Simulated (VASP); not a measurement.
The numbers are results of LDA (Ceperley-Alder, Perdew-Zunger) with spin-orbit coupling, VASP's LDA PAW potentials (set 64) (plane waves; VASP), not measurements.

Input for VASP

KPOINTS:
```
Automatic mesh
0
Gamma
9 9 9
0 0 0
```

**INCAR**
```
SIGMA = 0.05   # width (eV)
PREC = Accurate
ISIF = 2   # forces and stress, cell fixed
LSORBIT = T
EDIFF = 1E-6
LORBIT = 11
MAGMOM = 0.0 0.0 0.0 0.0 0.0 0.0 0.0 0.0 0.0
SYSTEM = LaCu2
LASPH = T
ENCUT = 300
LREAL = F   # projection in real space or not
LNONCOLLINEAR = T
ISMEAR = -1
NELM = 100   # most electronic steps
LWAVE = F
LCHARG = F
GGA_COMPAT = F
LMAXMIX = 6   # l cut-off of mixed one-centre charges
ALGO = Normal   # blocked Davidson
```

### POSCAR
```
LaCu2
1
    4.3002900000     0.0000000000     0.0000000000
   -2.1501450000     3.7241600000     0.0000000000
    0.0000000000     0.0000000000     3.8509600000
La Cu
1 2
Direct
  0.0000000000   0.0000000000   0.0000000000
  0.3333330000   0.6666670000   0.5000000000
  0.6666670000   0.3333330000   0.5000000000
```

POTCAR, in this order: La Cu (LDA.64 set). Program: vasp_ncl.

Output

### OUTCAR
```
 ion  position               nearest neighbor table
   1  0.000  0.000  0.000-   2 3.14   3 3.14   2 3.14   3 3.14   2 3.14   2 3.14   3 3.14   3 3.14
                             3 3.14   3 3.14   2 3.14   2 3.14
   2  0.333  0.667  0.500-   3 2.48   3 2.48   3 2.48   1 3.14   1 3.14   1 3.14   1 3.14   1 3.14
                             1 3.14
   3  0.667  0.333  0.500-   2 2.48   2 2.48   2 2.48   1 3.14   1 3.14   1 3.14   1 3.14   1 3.14
                             1 3.14
  LATTYP: Found a hexagonal cell.
 ALAT       =     4.3002900000
 C/A-ratio  =     0.8955116980
 Subroutine PRICEL returns:
 Original cell was already a primitive cell.
 Subroutine GETGRP returns: Found 24 space group operations
The static configuration has the point symmetry D_6h.
The dynamic configuration has the point symmetry D_6h.
The overall configuration has the point symmetry D_6h.
 Subroutine INISYM returns: Found 24 space group operations
 Subroutine IBZKPT returns following result:
 Found     60 irreducible k-points:

 Following reciprocal coordinates:
            Coordinates               Weight
  0.000000  0.000000  0.000000      1.000000
  0.111111 -0.000000  0.000000      6.000000
  0.222222 -0.000000  0.000000      6.000000
...
```

### OSZICAR
```
       N       E                     dE             d eps       ncg     rms          rms(c)
DAV:   1     0.260909232536E+03    0.26091E+03   -0.87376E+03  4800   0.175E+03
DAV:   2     0.377665752768E+02   -0.22314E+03   -0.21383E+03  5792   0.381E+02
DAV:   3    -0.850357731493E+01   -0.46270E+02   -0.44218E+02  7664   0.201E+02
DAV:   4    -0.179539066913E+02   -0.94503E+01   -0.89285E+01  9096   0.811E+01
DAV:   5    -0.193320427588E+02   -0.13781E+01   -0.12998E+01  8856   0.314E+01    0.220E+01
DAV:   6    -0.233589731918E+02   -0.40269E+01   -0.21049E+02  6992   0.329E+02    0.194E+01
DAV:   7    -0.168328090124E+02    0.65262E+01   -0.78496E+01  5872   0.144E+02    0.574E+00
DAV:   8    -0.166694934409E+02    0.16332E+00   -0.64380E+00  8552   0.282E+01    0.506E+00
DAV:   9    -0.158055938401E+02    0.86390E+00   -0.17130E+00  7792   0.216E+01    0.206E+00
DAV:  10    -0.160743263337E+02   -0.26873E+00   -0.59110E+00  8568   0.296E+01    0.426E+00
DAV:  11    -0.157758250720E+02    0.29850E+00   -0.16839E+00  9392   0.220E+01    0.193E+00
DAV:  12    -0.157360666192E+02    0.39758E-01   -0.23254E-01  9248   0.581E+00    0.994E-01
DAV:  13    -0.157288694514E+02    0.71972E-02   -0.16366E-02  9032   0.178E+00    0.716E-01
DAV:  14    -0.157179281591E+02    0.10941E-01   -0.59417E-02  8968   0.398E+00    0.764E-02
DAV:  15    -0.157194857428E+02   -0.15576E-02   -0.13830E-02  8872   0.110E+00    0.188E-01
DAV:  16    -0.157190393298E+02    0.44641E-03   -0.17993E-03  9168   0.590E-01    0.106E-01
DAV:  17    -0.157190625483E+02   -0.23218E-04   -0.14053E-04  8384   0.146E-01    0.916E-02
DAV:  18    -0.157189174357E+02    0.14511E-03   -0.24996E-04  8904   0.255E-01    0.446E-02
DAV:  19    -0.157188639127E+02    0.53523E-04   -0.23899E-04  8624   0.192E-01    0.117E-02
DAV:  20    -0.157188615855E+02    0.23272E-05   -0.39722E-05  9448   0.621E-02    0.588E-03
DAV:  21    -0.157188619388E+02   -0.35327E-06   -0.25088E-06  6368   0.197E-02
   1 F= -.15718862E+02 E0= -.15710287E+02  d E =-.171504E-01  mag=     0.0000    -0.0000    -0.0000
```

OUTCAR:
```
------------------------ aborting loop because EDIFF is reached ----------------------------------------
  FORCE on cell =-STRESS in cart. coord.  units (eV):
  Direction    XX          YY          ZZ          XY          YZ          ZX
  --------------------------------------------------------------------------------------
  Total       -2.5402147     -2.5402142     -2.2327252      0.0000000      0.0000000      0.0000000
  in kB      -65.9911840    -65.9911704    -58.0030411      0.0000000      0.0000000      0.0000000
  external PRESSURE =     -63.3284651 kB  Pullay stress =       0.0000000 kB
  volume of cell :       61.67
      direct lattice vectors                 reciprocal lattice vectors
     4.300290000  0.000000000  0.000000000     0.232542456  0.134258464  0.000000000
    -2.150145000  3.724160000  0.000000000     0.000000000  0.268516927  0.000000000
     0.000000000  0.000000000  3.850960000     0.000000000  0.000000000  0.259675509
 POSITION                                       TOTAL-FORCE (eV/Angst)
 -----------------------------------------------------------------------------------
      0.00000      0.00000      0.00000         0.000000     -0.000000      0.000000
     -0.00000      2.48277      1.92548        -0.000000      0.000000      0.000000
      2.15015      1.24139      1.92548         0.000000      0.000000      0.000000
 -----------------------------------------------------------------------------------
    total drift:                                0.000000      0.000000      0.000000
  FREE ENERGIE OF THE ION-ELECTRON SYSTEM (eV)
  ---------------------------------------------------
  free  energy   TOTEN  =       -15.7188619388 eV

  energy  without entropy=      -15.7017115499  energy(sigma->0) =      -15.71028674

 total charge

# of ion       s       p       d       f       tot
--------------------------------------------------
    1        2.062   5.607   0.729   0.132   8.530
    2        0.557   0.292   9.147   0.000   9.996
    3        0.557   0.292   9.147   0.000   9.996
--------------------------------------------------
tot          3.177   6.190  19.023   0.132  28.523

 magnetization (x)

# of ion       s       p       d       f       tot
--------------------------------------------------
    1        0.000   0.000  -0.000   0.000   0.000
    2       -0.000  -0.000  -0.000   0.000  -0.000
    3       -0.000   0.000  -0.000   0.000  -0.000
--------------------------------------------------
tot         -0.000  -0.000  -0.000   0.000  -0.000

 magnetization (y)

# of ion       s       p       d       f       tot
--------------------------------------------------
    1        0.000   0.000  -0.000   0.000   0.000
    2        0.000  -0.000   0.000   0.000  -0.000
    3        0.000  -0.000   0.000   0.000  -0.000
--------------------------------------------------
tot          0.000  -0.000  -0.000   0.000  -0.000

 magnetization (z)

# of ion       s       p       d       f       tot
--------------------------------------------------
    1       -0.000   0.000   0.000   0.000  -0.000
    2        0.000   0.000   0.000   0.000   0.000
    3        0.000   0.000   0.000   0.000   0.000
--------------------------------------------------
tot         -0.000   0.000   0.000   0.000  -0.000

 Ion:    1  E_soc:     -0.6195736

 Ion:    2  E_soc:     -0.0129149

 Ion:    3  E_soc:     -0.0129149
```
(Selected blocks of OUTCAR.)

At this cut-off the stress carries a Pulay error, which pulls relaxed volumes low.

The structure comes from a computed database's LaCu2 entry (P6/mmm); how it stands against other phases isn't given here. The cell was not relaxed at this level. The run is one of a series of settings (GGA_COMPAT = .FALSE., LNONCOLLINEAR = .TRUE., LSORBIT = .TRUE., MAGMOM = 0.0 0.0 0.0 0.0 0.0 0.0 0.0 0.0 0.0, program vasp_ncl against the base run), some of them coarse on purpose.
